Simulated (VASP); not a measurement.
Output of a VASP run:

**OSZICAR**
```
       N       E                     dE             d eps       ncg     rms          rms(c)
DAV:   1     0.429425977451E+02    0.42943E+02   -0.76090E+03  1246   0.102E+03
DAV:   2    -0.588743588429E+02   -0.10182E+03   -0.96695E+02  1422   0.267E+02
DAV:   3    -0.630036890052E+02   -0.41293E+01   -0.41117E+01  1462   0.559E+01
DAV:   4    -0.630324516832E+02   -0.28763E-01   -0.28758E-01  1342   0.486E+00
DAV:   5    -0.630328397308E+02   -0.38805E-03   -0.38804E-03  1477   0.545E-01    0.101E+01
DAV:   6    -0.571749249495E+02    0.58579E+01   -0.38972E+00  1242   0.317E+01    0.115E+01
DAV:   7    -0.572046749634E+02   -0.29750E-01   -0.34243E-01  1222   0.721E+00    0.687E+00
DAV:   8    -0.571505590548E+02    0.54116E-01   -0.24279E-01  1222   0.467E+00    0.149E+00
DAV:   9    -0.572709710517E+02   -0.12041E+00   -0.12212E-01  1222   0.339E+00    0.425E-01
DAV:  10    -0.572775482396E+02   -0.65772E-02   -0.11768E-02  1257   0.111E+00    0.226E-01
DAV:  11    -0.572752037265E+02    0.23445E-02   -0.35565E-03  1267   0.655E-01    0.209E-01
DAV:  12    -0.572798845235E+02   -0.46808E-02   -0.34334E-03  1222   0.546E-01    0.685E-02
DAV:  13    -0.572744049446E+02    0.54796E-02   -0.21483E-03  1222   0.490E-01    0.865E-02
DAV:  14    -0.572790000760E+02   -0.45951E-02   -0.54470E-04  1222   0.239E-01    0.474E-02
DAV:  15    -0.572796248531E+02   -0.62478E-03   -0.89518E-05  1277   0.916E-02    0.426E-02
DAV:  16    -0.572801219293E+02   -0.49708E-03   -0.27692E-04  1222   0.151E-01    0.746E-03
DAV:  17    -0.572801215541E+02    0.37517E-06   -0.98642E-06  1327   0.276E-02
   1 F= -.57280122E+02 E0= -.57280188E+02  d E =-.572801E+02
```

**OUTCAR**
```
------------------------ aborting loop because EDIFF is reached ----------------------------------------
  FORCE on cell =-STRESS in cart. coord.  units (eV):
  Direction    XX          YY          ZZ          XY          YZ          ZX
  --------------------------------------------------------------------------------------
  Total        0.0079161      0.0079161      0.0079161      0.0000000      0.0000000      0.0000000
  in kB        0.2459595      0.2459595      0.2459595      0.0000000      0.0000000      0.0000000
  external PRESSURE =       0.2459595 kB  Pullay stress =       0.0000000 kB
  volume of cell :       51.57
      direct lattice vectors                 reciprocal lattice vectors
     0.000000000  2.954224315  2.954224315    -0.169249165  0.169249165  0.169249165
     2.954224315  0.000000000  2.954224315     0.169249165 -0.169249165  0.169249165
     2.954224315  2.954224315  0.000000000     0.169249165  0.169249165 -0.169249165
 POSITION                                       TOTAL-FORCE (eV/Angst)
 -----------------------------------------------------------------------------------
      0.00000      0.00000      0.00000        -0.000000     -0.000000      0.000000
      1.47711      1.47711      1.47711         0.000000      0.000000     -0.000000
 -----------------------------------------------------------------------------------
    total drift:                               -0.000001     -0.000001     -0.000001
  FREE ENERGIE OF THE ION-ELECTRON SYSTEM (eV)
  ---------------------------------------------------
  free  energy   TOTEN  =       -57.2801215541 eV

  energy  without entropy=      -57.2803222621  energy(sigma->0) =      -57.28018846

 reached required accuracy - stopping structural energy minimisation
```
(Selected blocks of OUTCAR.)

**POSCAR**
```
HgS
1
    0.0000000000     2.9542243154     2.9542243154
    2.9542243154     0.0000000000     2.9542243154
    2.9542243154     2.9542243154     0.0000000000
Hg S
1 1
Direct
  0.0000000000   0.0000000000   0.0000000000
  0.2500000000   0.2500000000   0.2500000000
```

Task: Reconstruct the remaining input files.

Result: This is not unique; one that fits is the input of the run itself, r2SCAN+rVV10, plane waves, VASP's PBE PAW potentials (set 64).

### KPOINTS
```
Automatic mesh
0
Gamma
10 10 10
0 0 0
```

INCAR:
```
ALGO = Normal
BPARAM = 11.95
CPARAM = 0.0093
EDIFF = 1E-6
EDIFFG = -0.01
ENCUT = 400
IBRION = 2
ISIF = 3
ISMEAR = 1
LASPH = .True.
LCHARG = .False.
LMAXMIX = 6
LMIXTAU = .True.
LREAL = .False.
LUSE_VDW = .True.
LWAVE = .False.
METAGGA = R2SCAN
NELM = 100
NSW = 60
PREC = Accurate
SIGMA = 0.1
SYSTEM = HgS
```

POTCAR, in this order: Hg S (PBE.64 set). Program: vasp_std.

The structure comes from a measured HgS entry (F-43m) of the Crystallography Open Database, whose conditions weren't checked. It was relaxed first. The start is the result of an earlier pass.
